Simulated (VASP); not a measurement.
Method: PBEsol GGA, VASP's PBE PAW potentials (set 64) (plane waves; VASP).

VASP ran on this input.

**KPOINTS**
```
k-points along high-symmetry lines
15
Line-mode
Reciprocal
  0.000000   0.000000   0.000000 ! GAMMA
  0.500000   0.000000   0.500000 ! X

  0.500000   0.000000   0.500000 ! X
  0.625000   0.250000   0.625000 ! U

  0.375000   0.375000   0.750000 ! K
  0.000000   0.000000   0.000000 ! GAMMA

  0.000000   0.000000   0.000000 ! GAMMA
  0.500000   0.500000   0.500000 ! L

  0.500000   0.500000   0.500000 ! L
  0.500000   0.250000   0.750000 ! W

  0.500000   0.250000   0.750000 ! W
  0.500000   0.000000   0.500000 ! X
```

POSCAR:
```
Mg2Si
6.3230150
  0.0000000000   0.5000000130   0.5000000130
  0.5000000130   0.0000000000   0.5000000130
  0.5000000130   0.5000000130   0.0000000000
Si Mg
1 2
Cart
  0.0000000000   0.0000000000   0.0000000000
  0.2500000065   0.2500000065   0.2500000065
  0.7500000195   0.7500000195   0.7500000195
```

INCAR:
```
SYSTEM = Mg2Si
PREC = Accurate; ENCUT = 400; LREAL = .FALSE.
LASPH = .TRUE.; ICHARG = 11
EDIFF = 1E-7; NELM = 100; ALGO = Normal
ISMEAR = 0; SIGMA = 0.05
GGA = PS
LWAVE = .FALSE.; LCHARG = .FALSE.; LORBIT = 11
```

POTCAR, in this order: Si Mg (PBE.64 set). Program: vasp_std. Read from the step before: CHGCAR.

The resulting files:

File OUTCAR:
```
 ion  position               nearest neighbor table
   1  0.000  0.000  0.000-   3 2.74   3 2.74   3 2.74   2 2.74   2 2.74   2 2.74   3 2.74   2 2.74
  LATTYP: Found a face centered cubic cell.
 ALAT       =     6.3230151648
 Subroutine PRICEL returns:
 Original cell was already a primitive cell.
 Subroutine GETGRP returns: Found 48 space group operations
The static configuration has the point symmetry O_h .
The dynamic configuration has the point symmetry O_h .
 Subroutine INISYM returns: Found 48 space group operations
   k-points           NKPTS =     90   k-points in BZ     NKDIM =     90   number of bands    NBANDS=      8
   number of dos      NEDOS =    301   number of ions     NIONS =      3
   total plane-waves  NPLWV =  27000
   dimension x,y,z NGX =    30 NGY =   30 NGZ =   30
   dimension x,y,z NGXF=    60 NGYF=   60 NGZF=   60
   ions per type =               1   2
   PREC   = accura    normal or accurate (medium, high low for compatibility)
   ISTART =      0    job   : 0-new  1-cont  2-samecut
   ICHARG =     11    charge: 1-file 2-atom 10-const
   ISPIN  =      1    spin polarized calculation?
   LNONCOLLINEAR =      F non collinear calculations
   LSORBIT =      F    spin-orbit coupling
   INIWAV =      1    electr: 0-lowe 1-rand  2-diag
   ENCUT  =  400.0 eV  29.40 Ry    5.42 a.u.   7.29  7.29  7.29*2*pi/ulx,y,z
   NELM   =    100;   NELMIN=  2; NELMDL= -5     # of ELM steps
   EDIFF  = 0.1E-06   stopping-criterion for ELM
   LREAL  =      F    real-space projection
   NLSPLINE    = F    spline interpolate recip. space projectors
   LMAXMIX     =    2 max onsite mixed and CHGCAR
   VOSKOWN=      0    Vosko Wilk Nusair interpolation
   EDIFFG = 0.1E-05   stopping-criterion for IOM
   NSW    =      0    number of steps for IOM
   NBLOCK =      1;   KBLOCK =      1    inner block; outer block
   IBRION =     -1    ionic relax: 0-MD 1-quasi-New 2-CG
   NFREE  =      0    steps in history (QN), initial steepest desc. (CG)
   ISIF   =      2    stress and relaxation
   ISYM   =      2    0-nonsym 1-usesym 2-fastsym
   TEIN   =    0.0    initial temperature
   TEBEG  =    0.0;   TEEND  =   0.0 temperature during run
   SMASS  =  -3.00    Nose mass-parameter (am)
   PSTRESS=    0.0 pullay stress
   NELECT =       8.0000    total number of electrons
   EFERMI =   0.00;   METHOD = LEGACY
   ISMEAR =     0;   SIGMA  =   0.05  broadening in eV -4-tet -1-fermi 0-gaus
   IALGO  =     38    algorithm
   LDIAG  =      T    sub-space diagonalisation (order eigenvalues)
   IMIX   =      4    mixing-type and parameters
     AMIX     =   0.40;   BMIX     =  1.00
     AMIX_MAG =   1.60;   BMIX_MAG =  1.00
     AMIN     =   0.10
   GGA     = PS    functional components
   VOSKOWN =     0    Vosko Wilk Nusair interpolation
   LHFCALC =     F    Hartree Fock is set to
   LHFONE  =     F    Hartree Fock one center treatment
   AEXX    =    0.0000 exact exchange contribution
   IVDW    =     0    specifies the selected vdW correction
   LEPSILON=     F    determine dielectric tensor
   LRPA    =     F    only Hartree local field effects (RPA)
  energy-cutoff  :      400.00
  volume of cell :       63.20
      direct lattice vectors                 reciprocal lattice vectors
     0.000000000  3.161507582  3.161507582    -0.158152396  0.158152396  0.158152396
     3.161507582  0.000000000  3.161507582     0.158152396 -0.158152396  0.158152396
     3.161507582  3.161507582  0.000000000     0.158152396  0.158152396 -0.158152396
 k-point     1 :   0.0000 0.0000 0.0000  plane waves:    1139
 k-point     2 :   0.0357 0.0000 0.0357  plane waves:    1163
 k-point     3 :   0.0714 0.0000 0.0714  plane waves:    1171
 k-point     4 :   0.1071 0.0000 0.1071  plane waves:    1155
 k-point     5 :   0.1429 0.0000 0.1429  plane waves:    1155
 k-point     6 :   0.1786 0.0000 0.1786  plane waves:    1154
 k-point     7 :   0.2143 0.0000 0.2143  plane waves:    1146
 k-point     8 :   0.2500 0.0000 0.2500  plane waves:    1174
 k-point     9 :   0.2857 0.0000 0.2857  plane waves:    1146
 k-point    10 :   0.3214 0.0000 0.3214  plane waves:    1150
 k-point    11 :   0.3571 0.0000 0.3571  plane waves:    1150
...
```

**OSZICAR**
```
       N       E                     dE             d eps       ncg     rms          rms(c)
DAV:   1     0.289897206397E+01    0.28990E+01   -0.23703E+03  1440   0.573E+02
DAV:   2    -0.822304106662E+01   -0.11122E+02   -0.10816E+02  2048   0.554E+01
DAV:   3    -0.847987338374E+01   -0.25683E+00   -0.23893E+00  1840   0.910E+00
DAV:   4    -0.848176451504E+01   -0.18911E-02   -0.18793E-02  2368   0.734E-01
DAV:   5    -0.848177302749E+01   -0.85124E-05   -0.85117E-05  1920   0.303E-02
DAV:   6    -0.848177307239E+01   -0.44895E-07   -0.44935E-07  2352   0.209E-03
   1 F= -.84817731E+01 E0= -.84810821E+01  d E =-.138187E-02
```

**OUTCAR**
```
 val. band max:        3.6367082907   @ k =   0.0000   0.0000   0.0000

 cond. band min:       3.7424856038   @ k =   0.5000   0.0000   0.5000



 k-point     1 :       0.0000    0.0000    0.0000
  band No.  band energies     occupation
      1      -5.5411      2.00000
      2       3.6367      1.92247
      3       3.6367      1.92247
      4       3.6367      1.92247
      5       5.5279      0.00000
      6       6.1949      0.00000
      7       6.1949      0.00000
      8       6.1949      0.00000

 k-point     2 :       0.0357    0.0000    0.0357
  band No.  band energies     occupation
      1      -5.5255      2.00000
      2       3.5139      2.00000
      3       3.5820      1.99908
      4       3.5820      1.99908
      5       5.6590      0.00000
      6       6.1446      0.00000
      7       6.2713      0.00000
      8       6.2713      0.00000

 k-point     3 :       0.0714    0.0000    0.0714
  band No.  band energies     occupation
      1      -5.4786      2.00000
      2       3.2165      2.00000
      3       3.4358      2.00000
      4       3.4358      2.00000
      5       5.9719      0.00000
      6       6.0055      0.00000
      7       6.4822      0.00000
      8       6.4822      0.00000

 k-point     4 :       0.1071    0.0000    0.1071
  band No.  band energies     occupation
      1      -5.4010      2.00000
      2       2.8419      2.00000
      3       3.2347      2.00000
      4       3.2347      2.00000
      5       5.8048      0.00000
      6       6.3216      0.00000
      7       6.7898      0.00000
      8       6.7898      0.00000

 k-point     5 :       0.1429    0.0000    0.1429
  band No.  band energies     occupation
      1      -5.2934      2.00000
      2       2.4387      2.00000
      3       3.0099      2.00000
      4       3.0099      2.00000
      5       5.5707      0.00000
      6       6.4824      0.00000
      7       7.1601      0.00000
      8       7.1601      0.00000
...
```

The density is held fixed in this step, so its total energy and stress have no physical meaning.

The structure comes from a measured Mg2Si entry (Fm-3m) of the Crystallography Open Database, whose conditions weren't checked. It was relaxed first.
